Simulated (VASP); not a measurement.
Level of theory: TPSS meta-GGA, VASP's PBE PAW potentials (set 64) (plane waves; VASP). For the first row: Numerical set-up: 520 eV cut-off, 12×12×12 Γ-centred mesh, first-order Methfessel-Paxton smearing of 0.10 eV, potentials Zn Cu.

```json
[
 {"system": "CuZn (CsCl type)", "energy (eV/atom)": "-10.4890"},
 {"system": "Zn atom", "energy (eV/atom)": "-7.8101"},
 {"system": "Cu atom", "energy (eV/atom)": "-7.9020"}
]
```

Atoms are spin-polarised in a large box without symmetry, with the spin fixed by Hund's rule, and may not be in the lowest state of each functional; no zero-point energy is added.

Problem. What is the cohesive energy per atom of CuZn?

Solution. The references average (1×(-7.8101) + 1×(-7.9020))/2 = -7.8560 eV, so the cohesive energy is -7.8560 − (-10.4890) = 2.633 eV/atom.
